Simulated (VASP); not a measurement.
Given:

```xyz
2
Lattice="0.0000 3.1019 3.1019 3.1019 0.0000 3.1019 3.1019 3.1019 0.0000" Properties=species:S:1:pos:R:3 pbc="T T T"
Sr     0.0000     0.0000     0.0000
Se     3.1019     3.1019     3.1019
```

Computed with PBEsol GGA, VASP's PBE PAW potentials (set 64) (plane waves; VASP). Numerical set-up: 400 eV cut-off, Gaussian smearing of 0.050 eV, potentials Sr_sv Se.

Q: Give the energies of bands 6 to 11 at the high-symmetry points, in eV from the valence-band maximum.

A: 
```tsv
band	Γ	X	U	L	W
6	0.00	-1.73	-1.63	-2.80	-1.47
7	0.00	-0.59	-1.57	-1.17	-1.38
8	0.00	-0.59	-0.90	-1.17	-1.38
9	2.90	2.02	3.30	4.61	4.50
10	3.91	5.25	6.29	6.00	4.50
11	3.91	5.90	6.40	6.40	5.89
```

The gap is indirect, 2.02 eV, from the valence maximum at Γ to the conduction minimum at X.

The compound is SrSe in the rock salt structure. It was relaxed first.
